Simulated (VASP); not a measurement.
Here is the system:

```yaml
crystal:
  lattice:
    - [0.00000, 1.91154, 1.91154]
    - [1.91154, 0.00000, 1.91154]
    - [1.91154, 1.91154, 0.00000]
  atoms:
    - { symbol: Rh, position: [0.00000, 0.00000, 0.00000] }
```

All values below come from PBE GGA, VASP's PBE PAW potentials (set 64) (plane waves; VASP 6.6.1). Settings: 480 eV cut-off, 20×20×20 Γ-centred mesh, first-order Methfessel-Paxton smearing of 0.10 eV, potentials Rh_pv.

Each row applies one change to this cell, which was relaxed at other settings and keeps the small stress of the first row; at a fixed cut-off the stress holds a Pulay part, so it need not integrate to ΔE exactly. Stress is in GPa, positive when the cell is compressed.

```json
[
 {"change": "none", "ΔE (meV/atom)": "0.0", "σxx": "1.41", "σyy": "1.41", "σzz": "1.41", "largest shear component, with its sign (GPa)": "0.00", "largest force (eV/Å)": "0.000"},
 {"change": "biaxial strain of +0.5 % in the xy plane", "ΔE (meV/atom)": "0.0", "σxx": "-1.54", "σyy": "-1.54", "σzz": "-0.40", "largest shear component, with its sign (GPa)": "0.00", "largest force (eV/Å)": "0.000"},
 {"change": "biaxial strain of -0.5 % in the xy plane", "ΔE (meV/atom)": "2.6", "σxx": "4.54", "σyy": "4.54", "σzz": "3.33", "largest shear component, with its sign (GPa)": "0.00", "largest force (eV/Å)": "0.000"},
 {"change": "biaxial strain of +1.0 % in the xy plane", "ΔE (meV/atom)": "2.5", "σxx": "-4.31", "σyy": "-4.31", "σzz": "-2.12", "largest shear component, with its sign (GPa)": "0.00", "largest force (eV/Å)": "0.000"},
 {"change": "biaxial strain of -1.0 % in the xy plane", "ΔE (meV/atom)": "8.1", "σxx": "7.87", "σyy": "7.87", "σzz": "5.34", "largest shear component, with its sign (GPa)": "0.00", "largest force (eV/Å)": "0.000"},
 {"change": "biaxial strain of +1.5 % in the xy plane", "ΔE (meV/atom)": "7.4", "σxx": "-6.92", "σyy": "-6.92", "σzz": "-3.74", "largest shear component, with its sign (GPa)": "0.00", "largest force (eV/Å)": "0.000"},
 {"change": "biaxial strain of -1.5 % in the xy plane", "ΔE (meV/atom)": "[?]", "σxx": "[?]", "σyy": "[?]", "σzz": "[?]", "largest shear component, with its sign (GPa)": "[?]", "largest force (eV/Å)": "[?]"},
 {"change": "biaxial strain of +2.0 % in the xy plane", "ΔE (meV/atom)": "14.6", "σxx": "-9.37", "σyy": "-9.37", "σzz": "-5.28", "largest shear component, with its sign (GPa)": "0.00", "largest force (eV/Å)": "0.000"},
 {"change": "biaxial strain of -2.0 % in the xy plane", "ΔE (meV/atom)": "27.9", "σxx": "15.18", "σyy": "15.18", "σzz": "9.65", "largest shear component, with its sign (GPa)": "0.00", "largest force (eV/Å)": "0.000"},
 {"change": "biaxial strain of +2.5 % in the xy plane", "ΔE (meV/atom)": "23.9", "σxx": "-11.67", "σyy": "-11.67", "σzz": "-6.74", "largest shear component, with its sign (GPa)": "0.00", "largest force (eV/Å)": "0.000"},
 {"change": "biaxial strain of -2.5 % in the xy plane", "ΔE (meV/atom)": "[?]", "σxx": "[?]", "σyy": "[?]", "σzz": "[?]", "largest shear component, with its sign (GPa)": "[?]", "largest force (eV/Å)": "[?]"},
 {"change": "biaxial strain of +3.0 % in the xy plane", "ΔE (meV/atom)": "35.2", "σxx": "-13.81", "σyy": "-13.81", "σzz": "-8.11", "largest shear component, with its sign (GPa)": "0.00", "largest force (eV/Å)": "0.000"},
 {"change": "biaxial strain of -3.0 % in the xy plane", "ΔE (meV/atom)": "60.7", "σxx": "23.40", "σyy": "23.40", "σzz": "14.44", "largest shear component, with its sign (GPa)": "0.00", "largest force (eV/Å)": "0.000"}
]
```

Problem. Some entries are withheld; supply them.

Solution. 
- biaxial strain of -1.5 % in the xy plane, ΔE (meV/atom): 16.4
- biaxial strain of -1.5 % in the xy plane, σxx: 11.41
- biaxial strain of -1.5 % in the xy plane, σyy: 11.41
- biaxial strain of -1.5 % in the xy plane, σzz: 7.45
- biaxial strain of -1.5 % in the xy plane, largest shear component, with its sign (GPa): 0.00
- biaxial strain of -1.5 % in the xy plane, largest force (eV/Å): 0.000
- biaxial strain of -2.5 % in the xy plane, ΔE (meV/atom): 42.6
- biaxial strain of -2.5 % in the xy plane, σxx: 19.17
- biaxial strain of -2.5 % in the xy plane, σyy: 19.17
- biaxial strain of -2.5 % in the xy plane, σzz: 11.99
- biaxial strain of -2.5 % in the xy plane, largest shear component, with its sign (GPa): 0.00
- biaxial strain of -2.5 % in the xy plane, largest force (eV/Å): 0.000

Failed runs are left out, and for metals the shear rows, which the mesh's noise covers.

The compound is Rh in the fcc structure.
